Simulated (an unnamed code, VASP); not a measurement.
# TeO2 (tellurite glass TeO2) in two plane-wave programs, part 2 of 2

Wanted: the spread between two codes on one cell, functional and k mesh. Of the first pair: The structure shown is the start of the unnamed-code relaxation below; VASP solves that cell, so the two are compared at the walk's first step.

VASP 6.6.1 and the unnamed code.

So far: The structure; the unnamed code: relaxation, r2SCAN with rVV10.

### Step 3. VASP: single point, r2SCAN with rVV10, start cell, pair 1

Level of this step: r2SCAN with rVV10; plane waves and PAW (Te, O) (VASP).

The same cell, functional, mesh and smearing now go to VASP, with its own data sets.

Lines of VASP's logs that name or quote its potential files are left out.

INCAR

```
SYSTEM = TeO2
PREC = Accurate
ENCUT = 580
EDIFF = 1E-06
NELM = 120
ISMEAR = -1
SIGMA = 0.05
LREAL = Auto
ALGO = Normal
METAGGA = R2SCAN
LUSE_VDW = .TRUE.
IVDW_NL = 2
BPARAM = 11.95
CPARAM = 0.0093
LASPH = .TRUE.
NBANDS = 192
LORBIT = 11
LWAVE = .FALSE.
LCHARG = .FALSE.
ISIF = 2
GGA_COMPAT = .FALSE.
EFERMI = MIDGAP
LMIXTAU = .TRUE.
NCORE = 2
```

POSCAR

```
TeO2
1.0
    9.5889700000      0.0000000000      0.0000000000
    0.0000000000      9.9406500000      0.0000000000
    0.0000000000      0.0000000000     10.1083200000
Te O
17 34
Direct
    0.5730751061      0.1913758155      0.1987075993
    0.8111090138      0.2983305921      0.5755160106
    0.4838371587      0.2409399788      0.6135539833
    0.2567846182      0.7841740731      0.3081323108
    0.5455434734      0.6882044937      0.4384408092
    0.1999067679      0.1032326860      0.4645381231
    0.1080720870      0.2694190018      0.8081560536
    0.2955583342      0.4556341889      0.0621962898
    0.9534600692      0.8380035511      0.5094516201
    0.4141737851      0.0202501848      0.9302040299
    0.6340514153      0.8756872036      0.7388369185
    0.6989697538      0.7569223341      0.1535665669
    0.1668688086      0.4483610227      0.4762809250
    0.9522086314      0.5840463149      0.9450630768
    0.7687582712      0.2470160402      0.9389789797
    0.5978014323      0.5613315025      0.8755262991
    0.2030666485      0.7401326875      0.7451485509
    0.6012428864      0.9198191265      0.9303821011
    0.7582983365      0.1621423146      0.1209004068
    0.9618447028      0.0073838230      0.4368084904
    0.3470758590      0.7794862509      0.4776065657
    0.4953921016      0.7691851136      0.2696095889
    0.5833264678      0.3770075397      0.5252999509
    0.9601552617      0.1859938736      0.9240506830
    0.7907001482      0.3813935708      0.7429721259
    0.8850689907      0.6801768496      0.0981567659
    0.6862780883      0.1468314446      0.6134451620
    0.1324542678      0.5911484661      0.6451912880
    0.2146007340      0.1202235266      0.7760142140
    0.0660759185      0.7406859712      0.3833871504
    0.4156337959      0.1388943379      0.4645381231
    0.9916393523      0.2213939732      0.6294023141
    0.1054857821      0.8758682782      0.6347246625
    0.7307667038      0.6669885772      0.3203499691
    0.7705311415      0.6688194434      0.8539994777
    0.3661707149      0.5375000629      0.9026821470
    0.2314117158      0.9829638907      0.3137415515
    0.2244036638      0.2949002329      0.9869196860
    0.4795822700      0.0363155327      0.1384898776
    0.6342912742      0.8326719078      0.5261210567
    0.5266884764      0.7028111844      0.7542796429
    0.1695594000      0.2595101930      0.3606336167
    0.3006058002      0.8758682782      0.9567366288
    0.2863081228      0.3556709068      0.5993973281
    0.0464074869      0.7457661219      0.8645551387
    0.5801665872      0.6290031336      0.0592482232
    0.1234022007      0.5571869043      0.0708030612
    0.4646693023      0.9743024852      0.7183389525
    0.2890300001      0.5359911072      0.3612667585
    0.7906688622      0.4202542087      0.0108722320
    0.5172505493      0.3108951628      0.0654312487
```

KPOINTS

```
Automatic mesh
0
Gamma
1 1 1
0 0 0
```

The projector-augmented-wave data sets are Te and O (PBE family, release 64).

The run is started by

```console
$ mpirun -np 8 vasp_gam
```

Numbers of over 12 decimals in the logs are rounded to 6 here.

Output:

```text
[banner, memory and clock lines left out]
running    8 mpi-ranks, on    1 nodes
[...]
|                                                                             |
|               ----> ADVICE to this user running VASP <----                  |
|                                                                             |
|     You have switched on vdW-DFT.                                           |
|     This routine was written and supplied by Jiri Klimes. We recommend      |
|     that you carefully read and cite the following publications:            |
|       J. Klimes, D.R. Bowler, A. Michelides                                 |
|          J. Phys.: Cond Matt. 22 022201 (2010)                              |
|       J. Klimes, D.R. Bowler, A. Michelides                                 |
|          Phys. Rev. B. 83, 195131 (2011)                                    |
|     and references therein.                                                 |
|                                                                             |

[...]
DAV:  24    -0.674981408999E+03   -0.23116E-03   -0.36192E-05   400   0.210E-02    0.808E-01
Total rVV10 correction in eV:      9.9096990   362.1408757
DAV:  25    -0.674981507305E+03   -0.98306E-04   -0.40359E-05   416   0.253E-02    0.627E-01
Total rVV10 correction in eV:      9.9096622   362.1408757
DAV:  26    -0.674981489320E+03    0.17986E-04   -0.21119E-05   408   0.138E-02    0.552E-01
Total rVV10 correction in eV:      9.9095718   362.1408757
DAV:  27    -0.674981476540E+03    0.12779E-04   -0.72671E-06   432   0.804E-03    0.486E-01
Total rVV10 correction in eV:      9.9095025   362.1408757
DAV:  28    -0.674981463666E+03    0.12875E-04   -0.32786E-05   408   0.149E-02    0.321E-01
Total rVV10 correction in eV:      9.9095111   362.1408757
DAV:  29    -0.674981453796E+03    0.98698E-05   -0.25479E-05   416   0.128E-02    0.205E-01
Total rVV10 correction in eV:      9.9094286   362.1408757
DAV:  30    -0.674981460999E+03   -0.72029E-05   -0.80343E-06   400   0.925E-03    0.125E-01
Total rVV10 correction in eV:      9.9094521   362.1408757
DAV:  31    -0.674981460469E+03    0.52933E-06   -0.48696E-06   360   0.669E-03
Total rVV10 correction in eV:      9.9096506   362.1408757
Total rVV10 correction in eV:      9.9094504   362.1408757
   1 F= -.67498146E+03 E0= -.67498146E+03  d E =-.603332E-12
```

Parts of OUTCAR (step 3):

```text
  Total      -31.0541587    -30.2833669    -30.1279113      1.3596792      2.0148233     -1.1558004
  in kB      -51.6374308    -50.3557438    -50.0972495      2.2608997      3.3502855     -1.9218863
  external PRESSURE =     -50.6968080 kB  Pullay stress =       0.0000000 kB

 POSITION                                       TOTAL-FORCE (eV/Angst)
 -----------------------------------------------------------------------------------
      5.49520      1.90240      2.00860        -0.001575     -0.111682     -0.576899
      7.77770      2.96560      5.81750        -0.022333     -0.280465      0.597888
      4.63950      2.39510      6.20200         0.123868      0.115180     -0.544392
      2.46230      7.79520      3.11470        -0.067501      0.252193      0.425032
      5.23120      6.84120      4.43190         0.106284      0.623747     -0.223969
      1.91690      1.02620      4.69570         0.293916      0.080956     -0.600306
      1.03630      2.67820      8.16910         0.056527     -0.545977      0.144914
      2.83410      4.52930      0.62870        -0.307841      0.017800     -0.487950
      9.14270      8.33030      5.14970         0.579050      0.207603     -0.112656
      3.97150      0.20130      9.40280         0.126573     -0.508728      0.102622
      6.07990      8.70490      7.46840        -0.656155     -0.045723      0.088847
      6.70240      7.52430      1.55230         0.014862     -0.571917      0.202774
      1.60010      4.45700      4.81440         0.533528     -0.034533      0.010284
      9.13070      5.80580      9.55300         0.021788      0.524438      0.308170
[...]
-----------------------------------------------------------------------------------
    total drift:                               -0.022832     -0.025015     -0.016046

  FREE ENERGIE OF THE ION-ELECTRON SYSTEM (eV)
  ---------------------------------------------------
  free  energy   TOTEN  =      -674.9814604694 eV

  energy  without entropy=     -674.9814604694  energy(sigma->0) =     -674.98146047

[... 3 further parts left out ...]
[key lines of the parts left out:]
E-fermi :   3.6426
```

The run ends at a pressure of -5.07 GPa, with forces up to 0.71 eV/Å.

### Step 4. Differences

Known differences besides the potentials themselves: VASP keeps PBE cores, the unnamed code makes them for the functional; the data sets hold 476 valence electrons in the unnamed code (on its default PAW (the set named soft_2) files) and 306 in VASP; the cutoff is 500 eV in the unnamed code and 580 eV in VASP (PREC = Accurate, projectors in real space). Total energies have different zeros and are not compared.

Forces on 8 of the 51 atoms, those with the largest forces and the largest differences (eV/Å; atoms numbered as in POSCAR):

```csv
atom,"unnamed code x, y, z","VASP x, y, z"
Te1,"-0.015, -0.113, -0.652","-0.002, -0.112, -0.577"
Te2,"-0.022, -0.284, 0.636","-0.022, -0.280, 0.598"
Te5,"0.111, 0.648, -0.217","0.106, 0.624, -0.224"
Te6,"0.342, 0.101, -0.620","0.294, 0.081, -0.600"
Te9,"0.624, 0.272, -0.150","0.579, 0.208, -0.113"
Te10,"0.113, -0.585, 0.104","0.127, -0.509, 0.103"
Te11,"-0.679, -0.059, 0.095","-0.656, -0.046, 0.089"
Te17,"-0.698, -0.004, -0.217","-0.679, 0.012, -0.193"
```

The forces differ by 22 meV/Å r.m.s., which is 7.2 % of the r.m.s. force of 0.311 eV/Å (both taken over all components). VASP's last cycles still show a density residual of 1e-02, so its state may not be settled.

### Step 5. The unnamed code: relaxation, r2SCAN with rVV10

This run makes the geometry at which the two programs are then compared. The cell compared in this pair holds 839.07 Å³, against 963.53 Å³ for the pair before.

The structure compared here is the end of the unnamed-code relaxation.

This is the run of step 2 again, met here at its other cell.

### Step 6. VASP: single point, r2SCAN with rVV10, cell relaxed in part, pair 2

The same cell, functional, mesh and smearing now go to VASP, with its own data sets.

INCAR, as its differences from that of step 3:

```diff
@@ -2,3 +2,3 @@
 PREC = Accurate
-ENCUT = 580
+ENCUT = 660
 EDIFF = 1E-06
```

POSCAR

```
TeO2
1.0
    9.3557280000      0.0000000000      0.0000000000
    0.0000000000      9.4021400000      0.0000000000
    0.0000000000      0.0000000000      9.5387800000
Te O
17 34
Direct
    0.6139600000      0.1790900000      0.2369500000
    0.8141900000      0.2993800000      0.5595200000
    0.4834100000      0.2444400000      0.6273700000
    0.2408400000      0.7867200000      0.2831600000
    0.5193200000      0.6921500000      0.4499300000
    0.2062500000      0.1123400000      0.4507200000
    0.1056300000      0.2524100000      0.8044800000
    0.3008300000      0.4427600000      0.0731700000
    0.9087800000      0.8071100000      0.4834600000
    0.4254700000      0.0223300000      0.9626000000
    0.6438200000      0.8842200000      0.7410300000
    0.7041000000      0.7608000000      0.1618900000
    0.1587400000      0.4653200000      0.4803400000
    0.9607100000      0.5925600000      0.9351700000
    0.7754300000      0.2370600000      0.9478200000
    0.5977500000      0.5536800000      0.8713000000
    0.1869000000      0.7958300000      0.7273300000
    0.6132400000      0.9228000000      0.9467000000
    0.7844900000      0.1385200000      0.1285500000
    0.8741200000      0.9652800000      0.3827600000
    0.3276800000      0.8080400000      0.4674000000
    0.4883000000      0.7569900000      0.2643800000
    0.5805300000      0.3915900000      0.5367300000
    0.9576300000      0.1508700000      0.9086400000
    0.8156400000      0.3859800000      0.7339800000
    0.8914700000      0.6830800000      0.1002000000
    0.6822600000      0.1484300000      0.6126600000
    0.1511200000      0.6129700000      0.6470700000
    0.2161900000      0.0966800000      0.7680800000
    0.0547400000      0.7262200000      0.3646300000
    0.4188900000      0.1437700000      0.4620400000
    0.9916700000      0.2051800000      0.6063000000
    0.0589900000      0.8950400000      0.6035000000
    0.7280100000      0.6610700000      0.3367200000
    0.7739200000      0.6709500000      0.8466900000
    0.3804100000      0.5150700000      0.9031200000
    0.2068200000      0.9960100000      0.2857000000
    0.2226000000      0.2770700000      0.9922100000
    0.4997000000      0.0284400000      0.1763700000
    0.6133200000      0.8520400000      0.5260000000
    0.5240700000      0.7086900000      0.7574900000
    0.1781800000      0.2806900000      0.3473700000
    0.3171600000      0.8665300000      0.9926300000
    0.2761300000      0.3550300000      0.6029600000
    0.0431000000      0.7766300000      0.8660800000
    0.5919100000      0.6204500000      0.0616200000
    0.1368200000      0.5606600000      0.0721800000
    0.4718800000      0.9901100000      0.7348700000
    0.2910600000      0.5522300000      0.3630200000
    0.8305800000      0.4103700000      0.0222700000
    0.5516700000      0.3064200000      0.1015000000
```

KPOINTS is that of step 3.

The run is started by

```console
$ mpirun -np 8 vasp_gam
```

Output:

```text
[banner, memory and clock lines left out]
running    8 mpi-ranks, on    1 nodes
[...]
[... a notice as in an earlier step ...]

 [... a notice as in an earlier step ...]

 LDA part: xc-table for (None), standard interpolation
 POSCAR, INCAR and KPOINTS ok, starting setup
[...]
entering main loop
       N       E                     dE             d eps       ncg     rms          rms(c)
Total rVV10 correction in eV:      8.3861889   362.1408760
DAV:   1     0.292607185274E+04    0.29261E+04   -0.19616E+05   392   0.189E+03
DAV:   2    -0.467443085974E+03   -0.33935E+04   -0.32514E+04   512   0.377E+02
DAV:   3    -0.824151516612E+03   -0.35671E+03   -0.35218E+03   448   0.130E+02
DAV:   4    -0.833713358009E+03   -0.95618E+01   -0.94845E+01   480   0.219E+01
DAV:   5    -0.833968119336E+03   -0.25476E+00   -0.25404E+00   464   0.332E+00    0.941E+01
Total rVV10 correction in eV:      8.9398479   362.1408745
DAV:   6    -0.724856104224E+03    0.10911E+03   -0.22362E+02   416   0.337E+01    0.593E+01
[...]
DAV:  17    -0.676303842581E+03   -0.14789E-01   -0.46899E-03   400   0.237E-01    0.624E-01
Total rVV10 correction in eV:      9.2051328   362.1408747
DAV:  18    -0.676305121281E+03   -0.12787E-02   -0.10650E-03   432   0.112E-01    0.534E-01
Total rVV10 correction in eV:      9.2051546   362.1408747
DAV:  19    -0.676305122506E+03   -0.12255E-05   -0.98291E-05   440   0.311E-02    0.472E-01
Total rVV10 correction in eV:      9.2057548   362.1408747
DAV:  20    -0.676305179312E+03   -0.56806E-04   -0.75151E-05   416   0.300E-02    0.397E-01
Total rVV10 correction in eV:      9.2055653   362.1408747
DAV:  21    -0.676305149112E+03    0.30200E-04   -0.57376E-05   456   0.244E-02    0.238E-01
Total rVV10 correction in eV:      9.2057917   362.1408747
DAV:  22    -0.676305169295E+03   -0.20183E-04   -0.21518E-05   408   0.153E-02    0.178E-01
Total rVV10 correction in eV:      9.2058278   362.1408747
DAV:  23    -0.676305172294E+03   -0.29986E-05   -0.13475E-06   288   0.390E-03    0.164E-01
Total rVV10 correction in eV:      9.2057693   362.1408747
DAV:  24    -0.676305171995E+03    0.29919E-06   -0.21404E-06   280   0.518E-03
Total rVV10 correction in eV:      9.2059119   362.1408747
Total rVV10 correction in eV:      9.2058345   362.1408747
   1 F= -.67630517E+03 E0= -.67630517E+03  d E =-.292945E-12
```

Hardware: 8 MPI ranks of AMD EPYC 9R45 (Zen 5), shared host.

OUTCAR, selected parts (step 6):

```text
  Total       -1.5319562     -1.3087973     -1.5858148      0.5527558      3.0473950     -3.0148505
  in kB       -2.9252285     -2.4991128     -3.0280700      1.0554721      5.8189174     -5.7567747
  external PRESSURE =      -2.8174704 kB  Pullay stress =       0.0000000 kB

 POSITION                                       TOTAL-FORCE (eV/Angst)
 -----------------------------------------------------------------------------------
      5.74404      1.68383      2.26021         0.027240     -0.015115      0.063669
      7.61734      2.81481      5.33714         0.009102     -0.020505     -0.062864
      4.52265      2.29826      5.98434        -0.009679     -0.013050      0.034550
      2.25323      7.39685      2.70100         0.020287     -0.024311     -0.005947
      4.85862      6.50769      4.29178        -0.016709     -0.033351     -0.000591
      1.92962      1.05624      4.29932        -0.060620     -0.028274      0.030444
      0.98825      2.37319      7.67376        -0.025590      0.054863      0.004553
      2.81448      4.16289      0.69795         0.037603     -0.003673      0.054923
      8.50230      7.58856      4.61162        -0.028206     -0.102112      0.040550
      3.98058      0.20995      9.18203         0.044462      0.113242     -0.009013
      6.02340      8.31356      7.06852         0.005532      0.016162      0.010088
      6.58737      7.15315      1.54423        -0.024926      0.053296      0.024100
      1.48513      4.37500      4.58186        -0.046132      0.011805     -0.002822
      8.98814      5.57133      8.92038        -0.006284     -0.011569      0.044680
[...]
-----------------------------------------------------------------------------------
    total drift:                                0.007452     -0.002294      0.021860

  FREE ENERGIE OF THE ION-ELECTRON SYSTEM (eV)
  ---------------------------------------------------
  free  energy   TOTEN  =      -676.3051719948 eV

  energy  without entropy=     -676.3051719948  energy(sigma->0) =     -676.30517199

[... 1 part as in an earlier step ...]

[... 2 further parts left out ...]
[key lines of the parts left out:]
E-fermi :   5.0470
```

The run ends at a pressure of -0.28 GPa, with forces up to 0.12 eV/Å.

### Step 7. Side by side

What differs besides the data sets and the points named for the pairs above, as far as they apply: the data sets hold 476 valence electrons in the unnamed code (on its default PAW (the set named soft_2) files) and 306 in VASP; the cutoff is 500 eV in the unnamed code and 660 eV in VASP (PREC = Accurate, projectors in real space). Total energies have different zeros and are not compared.

Both answers:

| quantity | unnamed code | VASP | difference |
| --- | --- | --- | --- |
| pressure (GPa) | 0.02 | -0.28 | +0.31 |
| gap on the k mesh (eV) | 3.094 | 3.072 | +0.022 |

Forces on 7 of the 51 atoms, those with the largest forces and the largest differences (eV/Å; atoms numbered as in POSCAR):

```
atom         unnamed x, y, z           VASP x, y, z
 Te1  -0.004, -0.012, -0.010   0.027, -0.015, 0.064
 Te2   0.000, -0.009, -0.002  0.009, -0.021, -0.063
 Te6  -0.009, -0.014, -0.002  -0.061, -0.028, 0.030
 Te9   -0.015, 0.003, -0.013  -0.028, -0.102, 0.041
Te10     0.018, 0.013, 0.000   0.044, 0.113, -0.009
 O20    0.002, -0.001, 0.003   0.003, 0.075, -0.051
 O43   -0.001, -0.005, 0.000  -0.032, -0.079, 0.014
```

The forces differ by 27 meV/Å r.m.s., where the r.m.s. force is 0.007 eV/Å in the unnamed code and 0.027 eV/Å in VASP: the atoms lie near their places of rest in the unnamed code, so a percentage would say little (all taken over all components). A gap on the mesh is an upper bound, since the band edges may lie between its points. VASP's last cycles still show a density residual of 2e-02, so its state may not be settled.

### Step 8. Summary of results

```json
{
  "r.m.s. force difference (single point, r2SCAN with rVV10, start cell, pair 1)": "7.2 % of the r.m.s. force",
  "r.m.s. force difference (single point, r2SCAN with rVV10, cell relaxed in part, pair 2)": "27 meV/Å"
}
```

The r.m.s. force difference is 7.2 % of the r.m.s. force (single point, r2SCAN with rVV10, start cell, pair 1), beyond the 3 % picked in this series as the mark of a large difference. The data sets hold unlike numbers of valence electrons (476 in the unnamed code and 306 in VASP), so part of the differences may come from the potentials. What causes the difference of the single point, r2SCAN with rVV10, start cell, pair 1 pair stays open here. What causes the difference of the single point, r2SCAN with rVV10, cell relaxed in part, pair 2 pair stays open here. How closely two codes agree says nothing of how well the functional describes the real material.

[Lines on the potential files, build, host, timing and source positions are cut from VASP's logs without a mark.]

[Logs are printed without paths, hosts, clocks, repeated set-up lines and the standing remarks that a program may print on its own settings, such as how far it seeks lower states.]

[Hosts, paths, dates, database ids (printed as entryN), source tags and the programs' standing remarks are cut or masked in the printed files.]

[VASP runs that did not converge can be left out without a line of their own.]
